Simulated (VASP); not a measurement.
VASP runs on CeO2 (fluorite) share one base input (PBE GGA, plane waves, VASP's PBE PAW potentials (set 64)) and change the settings named in each case.

### KPOINTS
```
Automatic mesh
0
Gamma
6 6 6
0 0 0
```

**INCAR**
```
# general
SYSTEM   =  CeO2
PREC     =  Accurate
ENCUT    =  520   # plane-wave cut-off (eV)
LREAL    =  .False.
LASPH    =  .True.   # aspherical one-centre terms

# electronic loop
EDIFF    =  1E-6   # SCF stop (eV)
NELM     =  100   # most electronic steps
ALGO     =  Normal   # blocked Davidson
LMAXMIX  =  6   # l cut-off of mixed one-centre charges

# smearing
ISMEAR   =  0
SIGMA    =  0.05   # width (eV)

# functional
GGA      =  PE

# ions
ISIF     =  2   # forces and stress, cell fixed

# output
LWAVE    =  .False.
LCHARG   =  .False.
```

POSCAR:
```
CeO2
1
    0.0000000000     2.7627300000     2.7328950000
    2.7624840000     0.0000000000     2.7328950000
    2.7624840000     2.7627300000     0.0000000000
Ce O
1 2
Direct
  0.0000000000   0.0000000000   0.0000000000
  0.2500000000   0.2500000000   0.2500000000
  0.7356860000   0.7643140000   0.7643140000
```

POTCAR, in this order: Ce O (PBE.64 set). Program: vasp_std.

```csv
change,E(σ→0) (eV/atom),pressure (GPa),largest force (eV/Å),gap on the mesh (eV),−TS (eV)
base run,-8.7331,-3.52,0.478,1.86,0.0000
POTCAR Ce O_s (PBE.64 set),-8.7342,-3.57,0.480,1.86,0.0000
"ENCUT = 800, POTCAR Ce_h O (PBE.64 set)",-8.7382,…,0.478,…,0.0000
"ENCUT = 800, POTCAR Ce O_h (PBE.64 set)",-8.7350,…,0.478,1.86,0.0000
POTCAR Ce_3 O (PBE.64 set),-7.2274,23.16,0.671,0.00,-0.0066
ENCUT = 800,-8.7359,-3.31,0.478,1.86,0.0000
```

Question: Complete the blanks.

Answer: 
- ENCUT = 800, POTCAR Ce_h O (PBE.64 set), pressure (GPa): -3.42
- ENCUT = 800, POTCAR Ce_h O (PBE.64 set), gap on the mesh (eV): 1.87
- ENCUT = 800, POTCAR Ce O_h (PBE.64 set), pressure (GPa): -6.21 (mostly Pulay error: the hard O_h needs a higher cut-off than 800 eV for a converged pressure, while standard O gives -3.31 there)

Energies of different potentials or functionals have different zeros. Ce_3 keeps one 4f electron in the core, which forces Ce³⁺. It is the wrong potential for the Ce⁴⁺ of CeO2: it leaves a hole in the O 2p band, so that row's metallic state and high pressure are artefacts.  The base run's pressure lies -0.21 GPa from that at 800 eV (Pulay error).

Left out are runs that ran out of time, are held back, or changed the cell or the kind of run, fixed moments of cells without a moment, rows past the twelfth, gaps on odd meshes, pressures of charged cells and columns that move by less than the noise.

The compound is CeO2 in the fluorite structure. The cell was not relaxed at this level, it is distorted from the ideal structure. The run is not spin-polarised, so no magnetic state was tried.
